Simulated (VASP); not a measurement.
```
CELL_PARAMETERS angstrom
     -2.03048     2.03048     4.02849
      2.03048    -2.03048     4.02849
      2.03048     2.03048    -4.02849
ATOMIC_POSITIONS crystal
  Ga 0.75000 0.25000 0.50000
  Ga 0.25000 0.75000 0.50000
  Ga 0.50000 0.50000 0.00000
  Ag 0.00000 0.00000 0.00000
```

The numbers are results of LDA (Ceperley-Alder, Perdew-Zunger), VASP's LDA PAW potentials (set 64) (plane waves; VASP), not measurements. Run with 400 eV cut-off, 12×12×12 Γ-centred mesh, tetrahedra with Blöchl corrections, potentials Ga_d Ag.

The cores are frozen, which limits the accuracy of field gradients.

Task: Give the principal components of the electric field gradient (V/Å²) and the asymmetry η at each nucleus.

Result: 
```json
[
 {"atom": "Ga1", "Vxx": "0.1", "Vyy": "0.1", "Vzz": "-0.1", "η": "-"},
 {"atom": "Ga2", "Vxx": "0.1", "Vyy": "0.1", "Vzz": "-0.1", "η": "-"},
 {"atom": "Ga3", "Vxx": "1.4", "Vyy": "1.4", "Vzz": "-2.8", "η": "0.01"},
 {"atom": "Ag4", "Vxx": "1.6", "Vyy": "1.6", "Vzz": "-3.2", "η": "0.00"}
]
```

Every nucleus here sits on a fourfold rotation or rotoinversion axis, so η is exactly zero by symmetry; the 0.01 at Ga3 is numerical noise. At Ga1 and Ga2 the gradient is too small for a meaningful computed η.

The structure comes from a computed database's Ga3Ag entry (I4/mmm); how it stands against other phases isn't given here. It was relaxed first, which changed the volume by -5 %.
